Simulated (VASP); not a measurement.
All values below come from PW91 GGA, VASP's PBE PAW potentials (set 64) (plane waves; VASP).

Input for VASP

**KPOINTS**
```
k-points along high-symmetry lines
15
Line-mode
Reciprocal
  0.000000   0.000000   0.000000 ! GAMMA
  0.500000  -0.500000   0.500000 ! H

  0.500000  -0.500000   0.500000 ! H
  0.000000  -0.000000   0.500000 ! N

  0.000000  -0.000000   0.500000 ! N
  0.000000   0.000000   0.000000 ! GAMMA

  0.000000   0.000000   0.000000 ! GAMMA
  0.250000   0.250000   0.250000 ! P

  0.250000   0.250000   0.250000 ! P
  0.500000  -0.500000   0.500000 ! H

  0.250000   0.250000   0.250000 ! P
  0.000000  -0.000000   0.500000 ! N
```

POSCAR:
```
Ta
1
   -1.6616550041     1.6616550041     1.6616550041
    1.6616550041    -1.6616550041     1.6616550041
    1.6616550041     1.6616550041    -1.6616550041
Ta
1
Direct
  0.0000000000   0.0000000000   0.0000000000
```

### INCAR
```
ALGO = Normal
EDIFF = 1E-7
ENCUT = 520
GGA = 91
ICHARG = 11
ISMEAR = 0
LASPH = .TRUE.
LCHARG = .FALSE.
LMAXMIX = 6
LORBIT = 11
LREAL = .FALSE.
LWAVE = .FALSE.
NELM = 100
PREC = Accurate
SIGMA = 0.05
SYSTEM = Ta
```

POTCAR, in this order: Ta_pv (PBE.64 set). Program: vasp_std. Read from the step before: CHGCAR.

Output

File OSZICAR:
```
       N       E                     dE             d eps       ncg     rms          rms(c)
DAV:   1     0.479790813550E+02    0.47979E+02   -0.66769E+03  1620   0.117E+03
DAV:   2    -0.116875916557E+02   -0.59667E+02   -0.58699E+02  2034   0.247E+02
DAV:   3    -0.123728093169E+02   -0.68522E+00   -0.66516E+00  2087   0.270E+01
DAV:   4    -0.123799033689E+02   -0.70941E-02   -0.64967E-02  1892   0.169E+00
DAV:   5    -0.123800735077E+02   -0.17014E-03   -0.16782E-03  1875   0.148E-01
DAV:   6    -0.123800796529E+02   -0.61452E-05   -0.61430E-05  2075   0.175E-02
DAV:   7    -0.123800798407E+02   -0.18780E-06   -0.18791E-06  1830   0.200E-03
DAV:   8    -0.123800798464E+02   -0.57869E-08   -0.59997E-08  1269   0.322E-04
   1 F= -.12380080E+02 E0= -.12377415E+02  d E =-.532967E-02
```

File OUTCAR:
```
 val. band max:        5.9960818412   @ k =   0.0000   0.0000   0.0357

 cond. band min:       6.0163877890   @ k =   0.0357  -0.0357   0.0357



 k-point     1 :       0.0000    0.0000    0.0000
  band No.  band energies     occupation
      1     -27.6536      2.00000
      2     -27.6536      2.00000
      3     -27.6536      2.00000
      4      -2.4500      2.00000
      5       6.0328      0.35023
      6       6.0328      0.35022
      7       6.0328      0.35021
      8       9.2449      0.00000
      9       9.2449      0.00000

 k-point     2 :       0.0357   -0.0357    0.0357
  band No.  band energies     occupation
      1     -27.6748      2.00000
      2     -27.6630      2.00000
      3     -27.6630      2.00000
      4      -2.3373      2.00000
      5       6.0164      0.63764
      6       6.0164      0.63762
      7       6.0858      0.01491
      8       9.0561      0.00000
      9       9.3085      0.00000

 k-point     3 :       0.0714   -0.0714    0.0714
  band No.  band energies     occupation
      1     -27.7355      2.00000
      2     -27.6911      2.00000
      3     -27.6911      2.00000
      4      -2.0063      2.00000
      5       5.9782      1.45761
      6       5.9782      1.45760
      7       6.2440      0.00000
      8       8.5397      0.00000
      9       9.4909      0.00000

 k-point     4 :       0.1071   -0.1071    0.1071
  band No.  band energies     occupation
      1     -27.8272      2.00000
      2     -27.7364      2.00000
      3     -27.7364      2.00000
      4      -1.4775      2.00000
      5       5.9469      1.86484
      6       5.9469      1.86483
      7       6.5048      0.00000
      8       7.8057      0.00000
      9       9.7640      0.00000

 k-point     5 :       0.1429   -0.1429    0.1429
  band No.  band energies     occupation
      1     -27.9379      2.00000
      2     -27.7971      2.00000
      3     -27.7971      2.00000
      4      -0.7849      2.00000
...
```

The density is held fixed in this step, so its total energy and stress have no physical meaning. Unless said otherwise, spin-orbit coupling is left out, though it shifts the bands of the heavy elements here.

The crystal is Ta in the bcc structure, a metal: the band maximum and minimum printed above don't mark a gap. The occupations rest on a Fermi level found from the k-points of the path alone, not from a mesh over the whole zone, so they aren't those of the real metal. It was relaxed first.
